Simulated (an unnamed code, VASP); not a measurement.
# Mo2N in two plane-wave programs, part 2 of 2

Aim: how closely do two programs agree when they are given the same cell, functional and k mesh? The cell is taken from a series of runs on this material, whose earlier steps may have relaxed, scaled, displaced or heated it; both programs get it as it stands.

VASP 6.6.1 and the unnamed code.

So far: The starting structure; VASP: zone-centre phonons, PBE.

## (3) the unnamed code: zone-centre phonons, PBE

Level of this step: the unnamed code beside VASP: Kohn-Sham DFT, plane waves, PBE (unnamed code).

The unnamed code runs on its PAW soft_1 files.

The same cell, functional, mesh and smearing now go to the unnamed code, which takes its cutoff from its data sets.

Input file input.yaml:

```yaml
crystal:
  lattice:
    - [2.8011454422, 0.0, 0.0]
    - [-1.4005727211, 2.5228976371, 0.0]
    - [0.0, 0.0, 28.6]
  atoms:
    - { symbol: "N", position: [0.0, 0.0, 0.3496503497] }
    - { symbol: Mo, position: [0.3238953954, 0.6477907908, 0.3961527112] }
    - { symbol: Mo, position: [0.6761046046, 0.3522092092, 0.3031479882] }
  periodic: [true, true, false]
kpoints:
  mp_grid: { grid: [18, 18, 1] }
hamiltonian:
  xc: pbe
  pseudopotentials: { kind: paw, paw: { folder: soft_1 } }
scf:
  occupations: { method: methfessel_paxton, width: 0.2 }
output:
  eigenvalues: true
phonons:
  method: dfpt
```

Launch:

```
> dft run input.yaml --threads 4 --pin off --max-ram 16384MiB --backend cpu --events-out ev --progress --plain --runs-dir out
```

Numbers of over 12 decimals in the logs are rounded to 6 here.

The log of the run:

```text
Warning: crystal.symmetry: narrowed to the stabiliser of the run's FFT grids — unitary ops 4 → 2. A phonons.method: dfpt run fills in the rows of the dynamical matrix that it does not solve by its symmetry operations, which is exact only for operations that map its FFT grids onto themselves: filled in by any other, the frequencies could depend on the order in which like atoms are typed, or, by more than the grids' own error, on where the crystal sits among the grids' points. Excluded: 2 operations. The run can therefore solve more perturbations, solve them on more k-points, or both, and cost more. [rest of the remark cut]
Engine: dft, aarch64-unknown-linux-gnu
Pseudopotentials: kind: paw
Pseudopotential: N, paw, valence charge 5, recommended cutoff 420 eV (normal), soft_1/N.paw
Pseudopotential: Mo, paw, valence charge 14, recommended cutoff 420 eV (normal), soft_1/Mo.paw
Functional definition: PBE
  parameter kappa = 0.804
  parameter beta = 0.066725
  exchange = pbe_x(kappa = kappa, mu = beta*pi^2/3)
  correlation = pbe_c(beta = beta)
Crystal: 3 atoms, lattice volume = 202.116 Å³
Basis set: ecut = 420 eV, 3975 PW (Γ), exchange–correlation on 40×40×384 points (8 copies of the dense FFT grid, shifted against one another)
Bands: 21, of which v1, the nominal top of the filled ones, is band 17 counted from 1 (16 counted from 0)
Symmetry: 4 space group operations
k-points: 91 of 324 (irreducible under 2 space group operations, time reversal used)
Non-local potential: N, projectors of the file, l = 0: 2, l = 1: 2, l = 2: 1
Non-local potential: Mo, projectors of the file, l = 0: 3, l = 1: 2, l = 2: 2, l = 3: 1
PAW form: soft (Blöchl's): semilocal exchange-correlation on the pseudo side does not see the compensation charge
PAW one-centre angular grid: N, 110 points (default); XC on 64 Gauss nodes
PAW one-centre angular grid: Mo, 590 points (default); XC on 64 Gauss nodes
Initial density: superposition of atomic densities (neutral atoms: chi_scale 0, normalization atom)
Initial wavefunctions: pseudopotential atomic-orbital guess
Functional: x = pbe(κ = 0.804, μ = 0.219515), c = pbe(β = 0.066725)
SCF iter   1: F=—  HF=-10297.632378 eV  |F-HF|=—  |Δ(HF+E_count)|=         —  Δρ=7.57e-2  dr2=1.60e1  ethr=3.10e-3  ⟨swp⟩=12.5  Hψ=34007  notcnv=0
automatic band count: the SCF goes on with 25 bands, as 21 were too few: they end inside the smearing window of the response
preconditioner: auto → LDOS  [metal: Δε(μ)=0.017 eV  Ē_g=9.804 eV  σ=0.200 eV  W_gap=0.07  n_scr=18 (ndim 8)  ℏωp=10.8 eV  f_vac=0.737  D(μ)=1.98/eV (n_scr^D=12)  β→1.0]
SCF iter   2: F=—  HF=-10295.029215 eV  |F-HF|=—  |Δ(HF+E_count)|=    2.60e0  S|Δr|=    0.00e0  Δρ=5.43e-2  dr2=6.26e0  ethr=3.10e-3  ⟨swp⟩=5.2  Hψ=7936  notcnv=0  defer=180
SCF iter   3: F=—  HF=-10293.899099 eV  |F-HF|=—  |Δ(HF+E_count)|=    1.13e0  S|Δr|=    0.00e0  Δρ=7.52e-3  dr2=1.60e-1  ethr=3.10e-3  ⟨swp⟩=4.0  Hψ=6244  notcnv=0  defer=160
SCF iter   4: F=—  HF=-10293.876966 eV  |F-HF|=—  |Δ(HF+E_count)|=   2.21e-2  S|Δr|=    0.00e0  Δρ=1.80e-3  dr2=6.19e-3  ethr=4.84e-4  ⟨swp⟩=3.6  Hψ=5612  notcnv=0  defer=156
SCF iter   5: F=—  HF=-10293.875249 eV  |F-HF|=—  |Δ(HF+E_count)|=   1.72e-3  S|Δr|=    0.00e0  Δρ=6.11e-4  dr2=6.75e-4  ethr=1.88e-5  ⟨swp⟩=4.2  Hψ=5184  notcnv=0  defer=156
SCF iter   6: F=—  HF=-10293.875321 eV  |F-HF|=—  |Δ(HF+E_count)|=   7.21e-5  S|Δr|=    0.00e0  Δρ=1.75e-4  dr2=8.30e-5  ethr=2.05e-6  ⟨swp⟩=3.8  Hψ=4734  notcnv=0  defer=156
SCF iter   7: F=—  HF=-10293.875350 eV  |F-HF|=—  |Δ(HF+E_count)|=   2.94e-5  S|Δr|=    0.00e0  Δρ=5.21e-5  dr2=8.72e-6  ethr=2.52e-7  ⟨swp⟩=3.9  Hψ=4811  notcnv=0  defer=156
SCF iter   8: F=—  HF=-10293.875353 eV  |F-HF|=—  |Δ(HF+E_count)|=   2.57e-6  S|Δr|=    0.00e0  Δρ=1.32e-5  dr2=4.29e-7  ethr=2.64e-8  ⟨swp⟩=3.3  Hψ=4045  notcnv=0  defer=156
SCF iter   9: F=—  HF=-10293.875495 eV  |F-HF|=—  |Δ(HF+E_count)|=   1.42e-4  S|Δr|=    0.00e0  Δρ=4.39e-6  dr2=5.28e-8  ethr=1.30e-9  ⟨swp⟩=3.7  Hψ=4583  notcnv=0  defer=156
SCF iter  10: F=—  HF=-10293.875495 eV  |F-HF|=—  |Δ(HF+E_count)|=   3.31e-9  S|Δr|=    0.00e0  Δρ=1.26e-6  dr2=5.16e-9  ethr=1.60e-10  ⟨swp⟩=3.7  Hψ=4451  notcnv=0  defer=156
SCF iter  11: F=—  HF=-10293.875495 eV  |F-HF|=—  |Δ(HF+E_count)|=   1.77e-8  S|Δr|=    0.00e0  Δρ=7.64e-7  dr2=7.54e-10  ethr=1.56e-11  ⟨swp⟩=4.0  Hψ=4942  notcnv=0  defer=156
SCF iter  12: F=-10293.875495 eV  HF=-10293.875495 eV  |F-HF|=8.79e-10  |Δ(HF+E_count)|=   1.68e-9  S|Δr|=    0.00e0  Δρ=7.68e-8  dr2=7.50e-12  ethr=1.00e-12  ⟨swp⟩=23.9  Hψ=24339  notcnv=0
SCF 1 converged in 12 iterations: F = -10293.875495 eV  dr2 = 7.50e-12
  greatest PAW one-centre occupation: 0.999 electrons in one spin orbital (limit 2), on the Mo atom at site 2 (counted from 0), in its partial waves of l = 0
DFPT response loops at Γ: preconditioner auto → none (partly filled bands, converged f_vac=0.745); β = 0.50; Broyden in place of MSR1
SCF converged after 12 iterations
Stability not checked: this state was not tested for a lower state beside it, because cold or Methfessel-Paxton smearing, or corrected tetrahedra, fill the levels in a way that the test cannot read (fill_not_monotonic; see scf.lower_state_search)
Free energy (F): -10293.875495 eV
Harris-Foulkes:  -10293.875495 eV  (|F-HF|=8.79e-10)
Internal energy: -10293.874639 eV  (E = F + TS)
E sigma→0 (E₀):  -10293.875281 eV
Entropy (-TS):   -0.000856 eV (-0.285 meV/atom)
Fermi energy:    -4.978066 eV
Step filling:    the computed levels leave a gap of 0.0164 eV = 0.1 smearing widths at the electron count; against every level under it full and every level over it empty, smearing changes F+E_penalty+E_count by -0.318 meV and its σ→0 estimate by -0.104 meV
--- Per-component energies (eV) ---
  E_band       = -927.183923
  E_kinetic    = 969.724733
  E_local      = -80464.580571  (includes V_loc(G=0)·N_el)
  E_nonlocal   = 333.128266
  E_hartree    = 39542.175280
  E_xc         = -408.773409
  E_vxc        = -510.632215  (∫ρ·V_xc dr)
  E_paw        = -6551.561561  (= ΣΔE_a)
  E_vpaw       = -339.175414  (= ΣTr[D̂ρ^β])
  E_aug_tail   = 0.000987  (compensation charges beyond the density's cutoff)
  E_ewald      = 36286.011637
  E_smearing   = -0.000856  (= −TS)
  E_closure    = 0.000000  (closes the sum)
  Σ components = -10293.875495   (vs F -10293.875495, Δ=0.00e0)
--- Band table (eV; the first three rows and the last of 91) ---
  k-point 0: bands = [... 13 lower, -6.6325, -6.0710, -5.8793, -5.8372, -5.1931, -4.6863, -4.4783, -4.3948, ... 4 higher]
  k-point 1: bands = [... 13 lower, -6.8015, -6.0182, -5.9223, -5.7947, -5.2287, -4.9924, -4.5355, -3.9841, ... 4 higher]
  k-point 2: bands = [... 13 lower, -7.1620, -6.2627, -5.9151, -5.5466, -5.1449, -5.0480, -4.6637, -3.7656, ... 4 higher]
  k-point 90: bands = [... 13 lower, -6.9776, -6.5308, -6.0173, -4.7416, -3.7087, -3.3560, -2.3888, -2.0034, ... 4 higher]
  ° read free of the cell's end (the report's vacuum.weakly_bound_levels)
--- Phonons (Γ-DFPT): 9 representative perturbations + reference, on 91 of 324 k-points (Σ response iterations 51) ---
  ASR residual: 2.638e-5 → 0.000e0 eV/Å²; symmetrization residual: 1.585e-5 eV/Å²
  The last average, over the group as it would stand without the narrowing to the FFT grids, took up to 6.892e-7 eV/Å² of the zone centre's force constants
  ASR residual per site (eV/Å²): 2.52e-5 2.56e-5 2.64e-5
  Γ frequencies (cm⁻¹): 0.00 0.00 0.00 57.94 108.50 129.40 199.76 292.27 608.19
  non-analytic LO–TO correction: not included (Born effective charges unavailable; polar crystals: no LO–TO splitting at Γ)
```

Run time: 2.3 min. Hardware: 4 threads of Arm Neoverse V1, shared host; peak memory 1.4 GiB.

## (4) Differences

Known differences besides the potentials themselves: the unnamed code cuts the interaction across the vacuum, VASP repeats the sheet without a dipole correction; the cutoff is 420 eV in the unnamed code and 600 eV in VASP. Total energies have different zeros and are not compared.

The two programs side by side:

| quantity | unnamed code | VASP | difference |
| --- | --- | --- | --- |
| optical mode 1 (cm⁻¹) | 57.9 | 61.0 | -5.01 % |
| optical mode 2 (cm⁻¹) | 108.5 | 108.5 | +0.03 % |
| optical mode 3 (cm⁻¹) | 129.4 | 129.4 | -0.02 % |
| optical mode 4 (cm⁻¹) | 199.8 | 200.7 | -0.47 % |
| optical mode 5 (cm⁻¹) | 292.3 | 293.2 | -0.32 % |
| optical mode 6 (cm⁻¹) | 608.2 | 609.6 | -0.23 % |

Modes are paired by rising frequency, not by their patterns, so a pair may set unlike modes beside each other; they are those without the splitting of longitudinal modes. Where the cell holds vacuum, a pressure given here is an average over it and none of the material.

## (5) Results

| Property | Result |
| --- | --- |
| r.m.s. difference of the optical zone-centre modes, each program's sorted by frequency (zone-centre phonons, PBE) | 1.5 cm⁻¹ |
| difference in optical mode 1 (zone-centre phonons, PBE) | -5.0 % |

**Reading.** The r.m.s. difference of the optical zone-centre modes, each program's sorted by frequency is 1.5 cm⁻¹ (zone-centre phonons, PBE). Among the rows given in per cent, the largest difference of the zone-centre phonons, PBE pair is in optical mode 1, -5.0 %. How closely two codes agree says nothing of how well the functional describes the real material.

[Lines on the potential files, build, host, timing and source positions are cut from VASP's logs without a mark.]

[Logs are printed without paths, hosts, clocks, repeated set-up lines and the standing remarks that a program may print on its own settings, such as how far it seeks lower states.]

[Hosts, paths, dates, database ids (printed as entryN), source tags and the programs' standing remarks are cut or masked in the printed files.]

[VASP runs that did not converge can be left out without a line of their own.]
